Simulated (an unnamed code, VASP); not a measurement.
# H23C11 (amorphous polyisobutylene at 460 K) in two plane-wave programs, part 2 of 2

Aim: how closely do two programs agree when they are given the same cell, functional and k mesh? Of the first pair: The structure shown is the start of the unnamed-code relaxation below; VASP solves that cell, so the two are compared at the walk's first step.

VASP 6.6.1 and the unnamed code.

So far. Step 3 (VASP: single point, LDA, start cell, pair 1): The run ends at a pressure of -5.79 GPa, with forces up to 0.61 eV/Å.

## Step 4: Comparison

Known differences besides the potentials themselves: the two LDA forms differ slightly; fixed occupations in the unnamed code, narrow Gaussian smearing in VASP; the cutoff is 420 eV in the unnamed code and 520 eV in VASP (PREC = Accurate, projectors in real space); VASP's log shows a relativistic correction to its local exchange, the unnamed code's none. Total energies have different zeros and are not compared.

Forces on 10 of the 136 atoms, those with the largest forces and the largest differences (eV/Å; atoms numbered as in POSCAR):

```tsv
atom	unnamed code x, y, z	VASP x, y, z
H45	0.293, -0.025, 0.589	0.272, -0.022, 0.546
H46	0.456, -0.213, -0.421	0.423, -0.196, -0.390
H50	-0.306, -0.099, -0.576	-0.283, -0.091, -0.533
H51	0.524, 0.381, -0.145	0.484, 0.353, -0.134
H52	0.246, -0.580, 0.173	0.226, -0.536, 0.160
H53	-0.378, 0.016, -0.532	-0.351, 0.014, -0.493
H55	0.158, -0.606, 0.060	0.145, -0.556, 0.055
H64	-0.294, -0.093, -0.563	-0.272, -0.084, -0.517
H81	0.102, -0.605, 0.115	0.094, -0.553, 0.105
H130	0.049, 0.544, 0.359	0.045, 0.503, 0.332
```

The forces differ by 24 meV/Å r.m.s., which is 8.5 % of the r.m.s. force of 0.281 eV/Å (both taken over all components).

## Step 5: unnamed code: relaxation, LDA

This run makes the geometry at which the two programs are then compared.

The structure compared here is the end of the unnamed-code relaxation.

This is the run of step 2 again, met here at its other cell.

## Step 6: VASP: single point, LDA, relaxed atoms in a fixed cell, pair 2

The same cell, functional (in two slightly different forms) and mesh now go to VASP, with its own data sets.

Contents of INCAR:

```
SYSTEM = H23C11
PREC = Accurate
ENCUT = 600
EDIFF = 1E-06
NELM = 120
ISMEAR = 0
SIGMA = 0.01
LREAL = Auto
ALGO = Normal
GGA = CA
NBANDS = 229
LORBIT = 11
LWAVE = .FALSE.
LCHARG = .FALSE.
ISIF = 2
LASPH = .TRUE.
GGA_COMPAT = .FALSE.
EFERMI = MIDGAP
```

Contents of POSCAR:

```
H23C11
1.0
   10.4357000000     -0.2953200000     -0.3077700000
   -0.2953200000     10.5056000000      0.0711500000
   -0.3077700000      0.0711500000     10.4333600000
C H
44 92
Direct
    0.7905600000      0.6618200000      0.9649800000
    0.9184500000      0.7359400000      0.9776800000
    0.9902900000      0.7314100000      0.1095700000
    0.9058500000      0.7834200000      0.2083300000
    0.1096500000      0.8200800000      0.1062900000
    0.0185900000      0.5963700000      0.1560300000
    0.1139000000      0.5112600000      0.0980600000
    0.0877000000      0.4919900000      0.9544800000
    0.2520900000      0.5646500000      0.1176500000
    0.1136000000      0.3825300000      0.1713100000
    0.9930000000      0.2964800000      0.1955200000
    0.9050300000      0.2837200000      0.0748300000
    0.0421000000      0.1649600000      0.2255000000
    0.9319600000      0.3438300000      0.3161500000
    0.7934400000      0.3085700000      0.3482400000
    0.6976800000      0.3646100000      0.2503000000
    0.7629500000      0.1656700000      0.3547800000
    0.7650200000      0.3719400000      0.4749400000
    0.8480900000      0.3670500000      0.6009400000
    0.9651400000      0.4602700000      0.6022100000
    0.8899300000      0.2349300000      0.6361500000
    0.7639300000      0.4085200000      0.7050900000
    0.6067400000      0.9446600000      0.9718800000
    0.5847900000      0.0852900000      0.9698100000
    0.4445600000      0.1221300000      0.9585000000
    0.4471700000      0.2659300000      0.9695000000
    0.3769700000      0.0632600000      0.0719100000
    0.3863900000      0.0714500000      0.8293300000
    0.2585900000      0.1119200000      0.7671400000
    0.1515600000      0.0988500000      0.8598800000
[... 100 atom lines left out ...]
    0.7887900000      0.7269300000      0.6471700000
    0.7583600000      0.6594000000      0.4917300000
    0.8361000000      0.8143000000      0.5081000000
    0.6701500000      0.9186300000      0.7078300000
    0.5622900000      0.9911300000      0.5941700000
    0.7283000000      0.9920800000      0.5659200000
```

Contents of KPOINTS:

```
Automatic mesh
0
Gamma
1 1 1
0 0 0
```

The projector-augmented-wave data sets are C and H (LDA family, release 64).

Run with:

```sh
$ export OMP_NUM_THREADS=3
$ mpirun -np 1 vasp_gam
```

Numbers of over 12 decimals in the logs are rounded to 6 here.

The log of the run:

```text
[... set-up lines as in an earlier step ...]
 entering main loop
       N       E                     dE             d eps       ncg     rms          rms(c)
DAV:   1     0.155864331056E+04    0.15586E+04   -0.14329E+05   466   0.120E+03
DAV:   2    -0.662894969939E+03   -0.22215E+04   -0.20949E+04   559   0.256E+02
DAV:   3    -0.864169491371E+03   -0.20127E+03   -0.19948E+03   604   0.764E+01
DAV:   4    -0.869426407903E+03   -0.52569E+01   -0.52420E+01   588   0.143E+01
[...]
DAV:  17    -0.783431532784E+03   -0.26866E-05   -0.33493E-05   588   0.163E-02    0.526E-03
DAV:  18    -0.783431534217E+03   -0.14328E-05   -0.11546E-05   564   0.713E-03    0.374E-03
DAV:  19    -0.783431534058E+03    0.15930E-06   -0.80216E-07   428   0.256E-03
   1 F= -.78343153E+03 E0= -.78343153E+03  d E =0.000000E+00
```

From OUTCAR (step 6):

```text
  FREE ENERGIE OF THE ION-ELECTRON SYSTEM (eV)
  ---------------------------------------------------
  free  energy   TOTEN  =      -783.4315340577 eV

  energy  without entropy=     -783.4315340577  energy(sigma->0) =     -783.43153406
```

The run ends at a pressure of -0.18 GPa, with forces up to 0.058 eV/Å.

## Step 7: Comparison

What differs besides the data sets and the points named for the pairs above, as far as they apply: the cutoff is 420 eV in the unnamed code and 600 eV in VASP (PREC = Accurate, projectors in real space). Total energies have different zeros and are not compared.

The two programs side by side:

```tsv
quantity	unnamed code	VASP	difference
pressure (GPa)	-0.32	-0.18	-0.14
gap on the k mesh (eV)	5.118	5.118	0.000
```

Forces on 8 of the 136 atoms, those with the largest forces and the largest differences (eV/Å; atoms numbered as in POSCAR):

```tsv
atom	unnamed code x, y, z	VASP x, y, z
H59	-0.002, 0.011, 0.003	0.010, 0.046, -0.022
H65	-0.006, -0.006, -0.004	0.025, -0.033, -0.027
H72	0.000, -0.023, -0.013	0.027, -0.037, 0.021
H81	0.003, -0.008, -0.002	-0.003, 0.039, -0.011
H103	-0.011, 0.003, 0.029	-0.013, -0.043, 0.034
H111	-0.004, 0.003, 0.001	-0.045, 0.017, -0.011
H119	-0.017, -0.015, -0.022	0.002, 0.014, -0.056
H127	-0.002, -0.002, -0.004	0.011, -0.047, -0.020
```

The forces differ by 22 meV/Å r.m.s., which is 100.0 % of the r.m.s. force of 0.022 eV/Å (both taken over all components). A gap on the mesh is an upper bound, since the band edges may lie between its points.

## Step 8: Outcome

| Property | Result |
| --- | --- |
| r.m.s. force difference (single point, LDA, start cell, pair 1) | 8.5 % of the r.m.s. force |
| r.m.s. force difference (single point, LDA, relaxed atoms in a fixed cell, pair 2) | 22 meV/Å |

In words: The r.m.s. force difference is 8.5 % of the r.m.s. force (single point, LDA, start cell, pair 1), beyond the 3 % picked in this series as the mark of a large difference. What causes the difference of the single point, LDA, start cell, pair 1 pair stays open here. What causes the difference of the single point, LDA, relaxed atoms in a fixed cell, pair 2 pair stays open here. How closely two codes agree says nothing of how well the functional describes the real material.

[Lines on the potential files, build, host, timing and source positions are cut from VASP's logs without a mark.]

[Logs are printed without paths, hosts, clocks, repeated set-up lines and the standing remarks that a program may print on its own settings, such as how far it seeks lower states.]

[Hosts, paths, dates, database ids (printed as entryN), source tags and the programs' standing remarks are cut or masked in the printed files.]

[VASP runs that did not converge can be left out without a line of their own.]
